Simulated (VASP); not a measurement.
Here is the system:

```xyz
2
Lattice="2.8507 0.0000 0.0000 0.0000 2.8507 0.0000 0.0000 0.0000 3.5816" Properties=species:S:1:pos:R:3 pbc="T T T"
Cu     1.4097     1.4120     1.8032
Au     0.0156     0.0134    -0.0124
```

Computed with PBE GGA, VASP's PBE PAW potentials (set 64) (plane waves; VASP). Numerical set-up: 300 eV cut-off, 9×9×7 Γ-centred mesh, Fermi-Dirac smearing of 0.10 eV, potentials Cu Au.

At this cut-off the stress carries a Pulay error, which pulls relaxed volumes low. Unless said otherwise, spin-orbit coupling is left out, though it shifts the bands of the heavy elements here.

Question: Estimate the energy per atom (σ→0), pressure, largest force, band gap (on the k-mesh) with the smallest direct gap where there is one.

Answer: 
The band gap (on the k-mesh) is none (metal, semimetal or under 0.01 eV) and the energy per atom (σ→0) is -3.531 eV/atom. The pressure is 3.06 GPa and the largest force is 0.00473 Ha/bohr.

Total energies compare only between runs with the same potentials, cut-off and functional.

The structure comes from a computed database's CuAu entry; how it stands against other phases isn't given here. The cell was not relaxed at this level, atoms are displaced from their ideal sites.
